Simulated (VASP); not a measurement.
Output of a VASP run:

### OSZICAR
```
       N       E                     dE             d eps       ncg     rms          rms(c)
DAV:   1     0.184605065967E+03    0.18461E+03   -0.10924E+04  1200   0.145E+03
DAV:   2     0.560944779839E+01   -0.17900E+03   -0.17552E+03  1363   0.352E+02
DAV:   3    -0.132428200292E+02   -0.18852E+02   -0.18517E+02  1561   0.118E+02
DAV:   4    -0.137245824960E+02   -0.48176E+00   -0.48152E+00  1548   0.208E+01
DAV:   5    -0.137395107138E+02   -0.14928E-01   -0.14928E-01  1882   0.335E+00    0.814E+00
DAV:   6    -0.132454242663E+02    0.49409E+00   -0.12371E+00  1818   0.124E+01    0.598E+00
DAV:   7    -0.132229005188E+02    0.22524E-01   -0.29551E-01  1564   0.376E+00    0.192E+00
DAV:   8    -0.132221365544E+02    0.76396E-03   -0.28425E-02  1601   0.181E+00    0.614E-01
DAV:   9    -0.132226047904E+02   -0.46824E-03   -0.25045E-03  1544   0.424E-01    0.144E-01
DAV:  10    -0.132226068067E+02   -0.20163E-05   -0.32346E-04  1727   0.152E-01    0.770E-02
DAV:  11    -0.132226658644E+02   -0.59058E-04   -0.91739E-05  1429   0.635E-02    0.232E-02
DAV:  12    -0.132226652095E+02    0.65489E-06   -0.37795E-06  1596   0.155E-02
   1 F= -.13222665E+02 E0= -.13222665E+02  d E =-.132227E+02
       N       E                     dE             d eps       ncg     rms          rms(c)
DAV:   1    -0.132229796702E+02   -0.31381E-03   -0.77392E-03  1552   0.139E+00    0.108E-01
DAV:   2    -0.132227444836E+02    0.23519E-03   -0.50898E-04  1600   0.365E-01    0.472E-02
DAV:   3    -0.132226774411E+02    0.67042E-04   -0.20415E-04  1550   0.222E-01    0.138E-02
DAV:   4    -0.132226733614E+02    0.40797E-05   -0.12207E-05  1369   0.314E-02    0.677E-03
DAV:   5    -0.132226710514E+02    0.23101E-05   -0.90710E-07   800   0.167E-02    0.273E-03
DAV:   6    -0.132226704065E+02    0.64485E-06   -0.45982E-07   691   0.844E-03
   2 F= -.13222670E+02 E0= -.13222670E+02  d E =-.519704E-05
       N       E                     dE             d eps       ncg     rms          rms(c)
DAV:   1    -0.132227455305E+02   -0.74479E-04   -0.17789E-03  1533   0.666E-01    0.530E-02
DAV:   2    -0.132226896507E+02    0.55880E-04   -0.11618E-04  1554   0.175E-01    0.230E-02
DAV:   3    -0.132226747211E+02    0.14930E-04   -0.47055E-05  1526   0.107E-01    0.634E-03
DAV:   4    -0.132226754468E+02   -0.72572E-06   -0.26478E-06   961   0.149E-02
   3 F= -.13222675E+02 E0= -.13222675E+02  d E =-.102373E-04
```

**OUTCAR**
```
------------------------ aborting loop because EDIFF is reached ----------------------------------------
  FORCE on cell =-STRESS in cart. coord.  units (eV):
  Direction    XX          YY          ZZ          XY          YZ          ZX
  --------------------------------------------------------------------------------------
  Total        0.0054327      0.0054327     -0.0096420      0.0000000     -0.0000000      0.0000000
  in kB        0.1079112      0.1079113     -0.1915221      0.0000000     -0.0000000      0.0000000
  external PRESSURE =       0.0081001 kB  Pullay stress =       0.0000000 kB
  volume of cell :       80.66
      direct lattice vectors                 reciprocal lattice vectors
     1.849895066 -3.204112529  0.000000000     0.270285601 -0.156049451 -0.000000000
     1.849895066  3.204112529  0.000000000     0.270285601  0.156049451  0.000000000
     0.000000000 -0.000000000  6.804144078     0.000000000  0.000000000  0.146969257
  FREE ENERGIE OF THE ION-ELECTRON SYSTEM (eV)
  ---------------------------------------------------
  free  energy   TOTEN  =       -13.2226754468 eV

  energy  without entropy=      -13.2226754468  energy(sigma->0) =      -13.22267545

 reached required accuracy - stopping structural energy minimisation
```
(Selected blocks of OUTCAR.)

File POSCAR:
```
SnS2
1
    1.8493294558    -3.2031328641     0.0000000000
    1.8493294558     3.2031328641    -0.0000000000
    0.0000000000    -0.0000000000     6.8035444043
Sn S
1 2
Direct
  0.0000000000   0.0000000000   0.0000000000
  0.3333330000   0.6666670000   0.2173799526
  0.6666670000   0.3333330000   0.7826200474
```

### Question
Write an INCAR and KPOINTS that could have produced this output.

### Answer
Several could match; the one computed here: the input of the run itself, PBE GGA, plane waves, VASP's PBE PAW potentials (set 64).

### INCAR
```
LASPH=T   # aspherical one-centre terms
ENCUT=400   # plane-wave cut-off (eV)
ISIF=3   # ions, shape and volume
ISMEAR=0   # Gaussian
GGA=PE   # PBE
ALGO=Normal
LCHARG=F
SYSTEM=SnS2
EDIFF=1E-6
LMAXMIX=4
NELM=100   # most electronic steps
NSW=60
EDIFFG=-0.01
LREAL=F   # projection in real space or not
IBRION=2   # conjugate gradients
SIGMA=0.05
LWAVE=F
PREC=Accurate
```

**KPOINTS**
```
Automatic mesh
0
Gamma
8 8 4
0 0 0
```

POTCAR, in this order: Sn_d S (PBE.64 set). Program: vasp_std.

Without a dispersion term in the relaxation, distances and binding between the weakly bound layers, chains or molecules are unreliable, and so is what depends on them.

The compound is SnS2 in the 1T layered structure. This run relaxes it. Symmetry was kept, so distortions that lower it aren't found. The start is the result of an earlier pass.
